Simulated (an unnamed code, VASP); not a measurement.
# MoSeS (Janus MoSSe monolayer): VASP beside the unnamed code

One calculation is typed for both programs; each brings its own data sets and cutoff. How far apart do they land?

Calculated with the unnamed code; plane waves, with VASP 6.6.1 beside it; band structure at PBE with D3(BJ), band structure at PBE with D3(BJ), spin-orbit coupling and single point at PBE with D3(BJ).

### 1. Starting point

The cell holds 3 atoms: 1 Mo, 1 S and 1 Se. Its edges and angles: a = 3.214 Å, b = 3.214 Å, c = 22.000 Å, α = 90.0°, β = 90.0°, γ = 120.0°. Vacuum lies along c.

Structure file:

```cif
data_structure
_symmetry_space_group_name_H-M 'P 1'
_symmetry_Int_Tables_number 1
_cell_length_a 3.2138
_cell_length_b 3.2138
_cell_length_c 22.0000
_cell_angle_alpha 90.000
_cell_angle_beta 90.000
_cell_angle_gamma 120.000
_cell_volume 196.78
loop_
_atom_site_label
_atom_site_type_symbol
_atom_site_fract_x
_atom_site_fract_y
_atom_site_fract_z
_atom_site_occupancy
Mo1 Mo 0.33333 0.66667 0.49734 1
S2 S 0.66667 0.33333 0.42755 1
Se3 Se 0.66667 0.33333 0.57510 1
```

### 2. The unnamed code: band structure, PBE with D3(BJ)

The unnamed code runs on its default PAW (the set named soft_2) files.

Levels along a path test the potential and the projectors away from the mesh points.

input.yaml reads:

```yaml
crystal:
  lattice:
    - [3.2137633505, 0.0, 0.0]
    - [-1.6068816753, 2.7832007033, 0.0]
    - [0.0, 0.0, 22.0]
  atoms:
    - { symbol: Mo, position: [0.3333333333, 0.6666666667, 0.4973448725] }
    - { symbol: S, position: [0.6666666667, 0.3333333333, 0.4275546304] }
    - { symbol: Se, position: [0.6666666667, 0.3333333333, 0.5751004972] }
hamiltonian:
  xc: pbe
  pseudopotentials: { kind: paw }
  dispersion: d3bj
kpoints:
  mp_grid: { grid: [12, 12, 1] }
  band_path:
    path:
      - [0.0, 0.0, 0.0]
      - [0.03846, 0.0, 0.0]
      - [0.07692, 0.0, 0.0]
      - [0.15385, 0.0, 0.0]
      - [0.19231, 0.0, 0.0]
      - [0.26923, 0.0, 0.0]
      - [0.30769, 0.0, 0.0]
      - [0.34615, 0.0, 0.0]
      - [0.42308, 0.0, 0.0]
      - [0.46154, 0.0, 0.0]
      - [0.5, 0.0, 0.0]
      - [0.48718, 0.02564, 0.0]
      - [0.47436, 0.05128, 0.0]
      - [0.44872, 0.10256, 0.0]
      - [0.4359, 0.12821, 0.0]
      - [0.41026, 0.17949, 0.0]
      - [0.39744, 0.20513, 0.0]
      - [0.37179, 0.25641, 0.0]
      - [0.35897, 0.28205, 0.0]
      - [0.34615, 0.30769, 0.0]
      - [0.33333, 0.33333, 0.0]
      - [0.30769, 0.30769, 0.0]
      - [0.25641, 0.25641, 0.0]
      - [0.23077, 0.23077, 0.0]
      - [0.20513, 0.20513, 0.0]
      - [0.15385, 0.15385, 0.0]
      - [0.12821, 0.12821, 0.0]
      - [0.07692, 0.07692, 0.0]
      - [0.05128, 0.05128, 0.0]
      - [0.0, 0.0, 0.0]
    npoints: 1
scf:
  occupations: { method: gaussian, width: 0.03 }
  n_extra_bands: 7
efield:
  axis: 3
  dipole_correction: true
  ramp_width: 0.04
output:
  forces: true
  eigenvalues: true
```

The run is started by

```sh
$ dft run input.yaml --threads 4 --pin off --max-ram 9216MiB --backend cpu --events-out ev --progress --plain --runs-dir out
```

Numbers of over 12 decimals in the logs are rounded to 6 here.

The program printed:

```text
scf.n_extra_bands = 7 over 18 filled bands (N_el = 36.0): the run solves 25 bands
Engine: dft, aarch64-unknown-linux-gnu
Pseudopotentials: kind: paw
Pseudopotential: Mo, paw, valence charge 14, recommended cutoff 420 eV (normal), Mo.paw
Pseudopotential: S, paw, valence charge 6, recommended cutoff 420 eV (normal), S.paw
Pseudopotential: Se, paw, valence charge 16, recommended cutoff 420 eV (normal), Se.paw
Functional definition: PBE
  parameter kappa = 0.804
  parameter beta = 0.066725
  exchange = pbe_x(kappa = kappa, mu = beta*pi^2/3)
  correlation = pbe_c(beta = beta)
Crystal: 3 atoms, lattice volume = 196.780 Å³
Basis set: ecut = 420 eV, 3925 PW (Γ), exchange–correlation on 48×48×300 points (8 copies of the dense FFT grid, shifted against one another)
Bands: 25, of which v1, the nominal top of the filled ones, is band 18 counted from 1 (17 counted from 0)
Symmetry: 6 space group operations
Space group: P3m1 (ITA 156), of the structure as read, at distance tolerance 5.8e-5 Å
k-points: 19 of 144 (time reversal used)
Non-local potential: Mo, projectors of the file, l = 0: 3, l = 1: 2, l = 2: 2, l = 3: 1
Non-local potential: S, projectors of the file, l = 0: 2, l = 1: 2, l = 2: 2
Non-local potential: Se, projectors of the file, l = 0: 2, l = 1: 2, l = 2: 3, l = 3: 1
PAW form: soft (Blöchl's): semilocal exchange-correlation on the pseudo side does not see the compensation charge
PAW one-centre angular grid: Mo, 590 points (default); XC on 64 Gauss nodes
PAW one-centre angular grid: S, 110 points (default); XC on 64 Gauss nodes
PAW one-centre angular grid: Se, 590 points (default); XC on 64 Gauss nodes
Initial density: superposition of atomic densities (neutral atoms: chi_scale 0, normalization atom), corrected by the library's trained network
Initial wavefunctions: pseudopotential atomic-orbital guess
Functional: x = pbe(κ = 0.804, μ = 0.219515), c = pbe(β = 0.066725)
SCF iter   1: F=—  HF=-11330.491368 eV  |F-HF|=—  |Δ(HF+E_count)|=         —  Δρ=3.63e-3  dr2=1.37e-1  ethr=1.77e-3  p=0.064 e·Å  D=5.88e-2 V/Å  ΔV_dip=-1.29 eV  dr2_dipole=3.45e-2  V_vac-E_F(+/−)=4.16/5.46 eV  ⟨swp⟩=9.9  Hψ=2845  notcnv=0  defer=2
efield: sawtooth ramp at fractional position 0.9813 (placed from the atoms, in the widest stretch of the axis that holds none; the zero of the levels goes with the place), width 0.0400; the density the first Hamiltonian is built on has a dipole p = 0.064 e·Å; the dipole correction subtracts the counter field D = 5.88e-2 V/Å, which shifts the + side's vacuum level by -1.29 eV against the − side's; the planar-averaged density in the ramp window peaks in size at 1.9e-5 e/Å³
preconditioner: auto → none  [insulator: Δε(μ)=1.683 eV  Ē_g=9.668 eV  σ=0.030 eV  W_gap=1.00  n_scr=14 (ndim 8)  ℏωp=11.2 eV  f_vac=0.689  D(μ)=0.00/eV (n_scr^D=0)  ε∞_Penn≈2.3]
SCF iter   2: F=—  HF=-11330.818947 eV  |F-HF|=—  |Δ(HF+E_count)|=   3.28e-1  Δρ=1.21e-2  dr2=3.28e0  ethr=3.81e-4  p=-0.073 e·Å  D=-6.72e-2 V/Å  ΔV_dip=1.48 eV  dr2_dipole=8.08e-1  V_vac-E_F(+/−)=5.64/4.17 eV  ⟨swp⟩=4.5  Hψ=1125  notcnv=0  defer=52  recentre
SCF iter   3: F=—  HF=-11330.481094 eV  |F-HF|=—  |Δ(HF+E_count)|=   3.38e-1  Δρ=2.03e-3  dr2=4.98e-3  ethr=3.81e-4  p=0.043 e·Å  D=3.98e-2 V/Å  ΔV_dip=-0.87 eV  dr2_dipole=6.99e-4  V_vac-E_F(+/−)=4.35/5.22 eV  ⟨swp⟩=3.9  Hψ=888  notcnv=0  defer=55
SCF iter   4: F=—  HF=-11330.485929 eV  |F-HF|=—  |Δ(HF+E_count)|=   4.84e-3  Δρ=1.60e-3  dr2=1.18e-2  ethr=1.38e-5  p=0.040 e·Å  D=3.71e-2 V/Å  ΔV_dip=-0.82 eV  dr2_dipole=1.20e-4  V_vac-E_F(+/−)=4.44/5.25 eV  ⟨swp⟩=2.2  Hψ=856  notcnv=0  defer=55
SCF iter   5: F=—  HF=-11330.485362 eV  |F-HF|=—  |Δ(HF+E_count)|=   5.67e-4  Δρ=2.76e-4  dr2=3.81e-4  ethr=1.38e-5  p=0.038 e·Å  D=3.53e-2 V/Å  ΔV_dip=-0.78 eV  dr2_dipole=2.05e-5  V_vac-E_F(+/−)=4.36/5.13 eV  ⟨swp⟩=2.0  Hψ=622  notcnv=0  defer=55
SCF iter   6: F=—  HF=-11330.485303 eV  |F-HF|=—  |Δ(HF+E_count)|=   5.89e-5  Δρ=1.82e-4  dr2=8.72e-5  ethr=1.06e-6  p=0.038 e·Å  D=3.50e-2 V/Å  ΔV_dip=-0.77 eV  dr2_dipole=2.76e-6  V_vac-E_F(+/−)=4.38/5.15 eV  ⟨swp⟩=2.0  Hψ=548  notcnv=0  defer=55
SCF iter   7: F=—  HF=-11330.485245 eV  |F-HF|=—  |Δ(HF+E_count)|=   5.80e-5  Δρ=2.47e-5  dr2=1.00e-6  ethr=2.42e-7  p=0.038 e·Å  D=3.49e-2 V/Å  ΔV_dip=-0.77 eV  dr2_dipole=3.58e-8  V_vac-E_F(+/−)=4.39/5.15 eV  ⟨swp⟩=2.3  Hψ=699  notcnv=0  defer=55
SCF iter   8: F=-11330.485245 eV  HF=-11330.485245 eV  |F-HF|=5.64e-8  |Δ(HF+E_count)|=   1.56e-7  Δρ=5.86e-6  dr2=4.58e-8  ethr=2.78e-10  p=0.038 e·Å  D=3.49e-2 V/Å  ΔV_dip=-0.77 eV  dr2_dipole=1.44e-9  V_vac-E_F(+/−)=4.39/5.15 eV  ⟨swp⟩=12.3  Hψ=2998  notcnv=0
SCF 1 converged in 8 iterations: F = -11330.485245 eV  dr2 = 4.58e-8
  greatest PAW one-centre occupation: 1.000 electrons in one spin orbital (limit 2), on the Se atom at site 2 (counted from 0), in its partial waves of l = 2
NSCF: frozen V_eff on 30 k-points
efield: sawtooth ramp at fractional position 0.9813 (kept from the solve that this one continues, or follows in the run), width 0.0400; the density the first Hamiltonian is built on has a dipole p = 0.038 e·Å; the dipole correction subtracts the counter field D = 3.49e-2 V/Å, which shifts the + side's vacuum level by -0.77 eV against the − side's; the planar-averaged density in the ramp window peaks in size at 8.6e-6 e/Å³
SCF converged after 8 iterations
Free energy (F): -11330.485245 eV
Harris-Foulkes:  -11330.485245 eV  (|F-HF|=5.64e-8)
Internal energy: -11330.485245 eV  (E = F + TS)
E sigma→0 (E₀):  -11330.485245 eV
Fermi energy:    0.095531 eV
Dipole field:    D = 0.034950 V/Å  (p = 0.038007 e·Å, saw-weighted, corrected)
Work function:   Φ+ = 4.3858 eV   Φ− = 5.1547 eV
Levels:          The Fermi level and band energies are counted from a zero that moves with the ramp; work functions are not
--- Per-component energies (eV) ---
  E_band       = -921.229049
  E_kinetic    = 667.937220
  E_local      = -33853.351384  (includes V_loc(G=0)·N_el)
  E_nonlocal   = -424.494418
  E_hartree    = 16517.431660
  E_xc         = -385.708801
  E_vxc        = -415.851124  (∫ρ·V_xc dr)
  E_paw        = -5712.776861  (= ΣΔE_a)
  E_vpaw       = 70.195050  (= ΣTr[D̂ρ^β])
  E_aug_tail   = -0.000555  (compensation charges beyond the density's cutoff)
  E_efield     = 0.000664  (sawtooth field / dipole correction)
  E_vefield    = -0.523035  (∫n·V_field dr)
  E_ewald      = 11861.480313
  E_disp       = -1.003082  (pairwise vdW)
  E_smearing   = -0.000000  (= −TS)
  E_closure    = 0.000000  (closes the sum)
  Σ components = -11330.485245   (vs F -11330.485245, Δ=0.00e0)
--- Forces (eV/Å), atoms counted from 1 ---
  atom   1  Mo     0.00000000     0.00000000    -0.00863042
  atom   2  S      0.00000000    -0.00000000     0.01035889
  atom   3  Se     0.00000000    -0.00000000    -0.00166881
  max |Σ_I F_I| component: 5.97e-5 eV/Å
--- Band table (eV; the first three rows and the last of 19) ---
  k-point 0: bands = [... 14 lower, -2.7554, -1.8788, -1.8788, -0.8482, 2.1453, 2.1453, 2.4813, 2.4813, ... 3 higher]
  k-point 1: bands = [... 14 lower, -2.9336, -2.0172, -1.8247, -0.8721, 1.9608, 2.0699, 2.2237, 2.4257, ... 3 higher]
  k-point 2: bands = [... 14 lower, -2.9414, -2.2482, -1.8986, -1.0520, 1.3958, 1.8764, 1.9711, 2.7191, ... 3 higher]
  k-point 18: bands = [... 14 lower, -4.2089, -3.6960, -2.9123, -0.7463, 0.9374, 2.0556, 2.6443, 4.0092, ... 3 higher]
```

Elapsed: 5.1 s, on 4 threads of Arm Neoverse V1, shared host; peak memory 0.5 GiB.

Reading the cycles: dr2 is the Hartree energy of the density residual (eV), the measure of convergence; HF is the Harris–Foulkes estimate of the energy, which meets the free energy F at convergence.

(Continued in part 2 of 3.)

[Lines on the potential files, build, host, timing and source positions are cut from VASP's logs without a mark.]

[Logs are printed without paths, hosts, clocks, repeated set-up lines and the standing remarks that a program may print on its own settings, such as how far it seeks lower states.]

[Hosts, paths, dates, database ids (printed as entryN), source tags and the programs' standing remarks are cut or masked in the printed files.]
